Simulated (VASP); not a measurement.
```
CELL_PARAMETERS angstrom
      1.35960    -2.35489     0.00000
      1.35960     2.35489     0.00000
      0.00000     0.00000     4.28559
ATOMIC_POSITIONS crystal
  Ru 0.33333 0.66667 0.25000
  Ru 0.66667 0.33333 0.75000
```

Method: PBE GGA, VASP's PBE PAW potentials (set 64) (plane waves; VASP). Run with 480 eV cut-off, 14×14×8 Γ-centred mesh, first-order Methfessel-Paxton smearing of 0.10 eV, potentials Ru_pv.

Each row applies one change to this cell, which was relaxed at other settings and keeps the small stress of the first row; at a fixed cut-off the stress holds a Pulay part, so it need not integrate to ΔE exactly. Stress is in GPa, positive when the cell is compressed.

```json
[
 {"change": "none", "ΔE (meV/atom)": "0.0", "σxx": "1.02", "σyy": "1.02", "σzz": "1.04", "largest shear component, with its sign (GPa)": "0.00", "largest force (eV/Å)": "0.000"},
 {"change": "biaxial strain of +1.5 % in the yz plane", "ΔE (meV/atom)": "11.5", "σxx": "-4.06", "σyy": "-9.15", "σzz": "-10.28", "largest shear component, with its sign (GPa)": "0.00", "largest force (eV/Å)": "0.062"},
 {"change": "biaxial strain of -1.0 % in the yz plane", "ΔE (meV/atom)": "8.8", "σxx": "4.85", "σyy": "8.91", "σzz": "9.81", "largest shear component, with its sign (GPa)": "0.00", "largest force (eV/Å)": "0.050"},
 {"change": "isotropic strain of -4.0 %", "ΔE (meV/atom)": "240.6", "σxx": "52.25", "σyy": "52.25", "σzz": "55.77", "largest shear component, with its sign (GPa)": "0.00", "largest force (eV/Å)": "0.000"},
 {"change": "atom 1 (Ru) moved by 0.075 Å along z", "ΔE (meV/atom)": "17.6", "σxx": "1.37", "σyy": "1.37", "σzz": "3.44", "largest shear component, with its sign (GPa)": "0.00", "largest force (eV/Å)": "0.948"},
 {"change": "atom 1 (Ru) moved by -0.050 Å along z", "ΔE (meV/atom)": "7.8", "σxx": "1.15", "σyy": "1.15", "σzz": "2.12", "largest shear component, with its sign (GPa)": "0.00", "largest force (eV/Å)": "0.625"},
 {"change": "uniaxial strain of +0.5 % along x", "ΔE (meV/atom)": "0.1", "σxx": "-1.76", "σyy": "0.08", "σzz": "0.19", "largest shear component, with its sign (GPa)": "0.00", "largest force (eV/Å)": "0.023"}
]
```

Failed runs are left out, and for metals the shear rows, which the mesh's noise covers.

The compound is Ru in the hcp structure.
